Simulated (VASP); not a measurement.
Given:

```
CELL_PARAMETERS angstrom
      2.88000     0.00000     0.00000
      0.00000     2.88000     0.00000
      0.00000     0.00000     2.88000
ATOMIC_POSITIONS crystal
  Cr 0.00000 0.00000 0.00000
  Cr 0.50000 0.50000 0.50000
```
Starting moments (μB, in the order of the record's atoms Cr Cr): 1.5 -1.5.

Method: rev-vdW-DF2, VASP's PBE PAW potentials (set 64) (plane waves; VASP). Settings: 520 eV cut-off, 11×11×11 Γ-centred mesh, first-order Methfessel-Paxton smearing of 0.10 eV, potentials Cr_pv.

Energy and stress use the plane-wave basis of the starting cell.

**Question.** The ions, cell shape and volume are relaxed. Give the cell that the relaxation ends in.

**Answer.** 
```
CELL_PARAMETERS angstrom
      2.82716     0.00000     0.00000
      0.00000     2.82716     0.00000
      0.00000     0.00000     2.82716
ATOMIC_POSITIONS crystal
  Cr 0.00000 0.00000 0.00000
  Cr 0.50000 0.50000 0.50000
```
Space group Im-3m (229), at a tolerance of 0.03 Å. The cell ends with 0.00 μB, on the sites 0.00 0.00 μB.

**Question.** How do energy and volume change from the first to the last step?

**Answer.** The energy (σ→0) changes by -16.3 meV/atom and the volume by -5.4 %, in 4 ionic steps.

This run relaxes bcc Cr from an antiferromagnetic start. The moments vanish on the way, so the final cell is that of a non-magnetic state. The run alone doesn't show whether an antiferromagnetic state lies lower. Symmetry was kept, so distortions that lower it aren't found.
